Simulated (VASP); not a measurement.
Input:

```
CELL_PARAMETERS angstrom
      0.00000     3.19190     3.19190
      3.19190     0.00000     3.19190
      3.19190     3.19190     0.00000
ATOMIC_POSITIONS crystal
  Mg 0.25000 0.25000 0.25000
  Mg 0.75000 0.75000 0.75000
  Si 0.00000 0.00000 0.00000
```

The numbers are results of r2SCAN+rVV10, VASP's PBE PAW potentials (set 64) (plane waves; VASP 6.6.1), not measurements. Run with 520 eV cut-off, 6×6×6 Γ-centred mesh, Gaussian smearing of 0.050 eV, potentials Mg Si.

Problem. Give the stress tensor in GPa (positive for a compressed cell).

Solution. 
```
-1.75   0.00   0.00
 0.00  -1.75   0.00
 0.00   0.00  -1.75
```
The pressure is its mean diagonal, -1.75 GPa.

The compound is Mg2Si in the antifluorite structure. This cell is one point of a volume scan, at 1.03 of the reference volume.
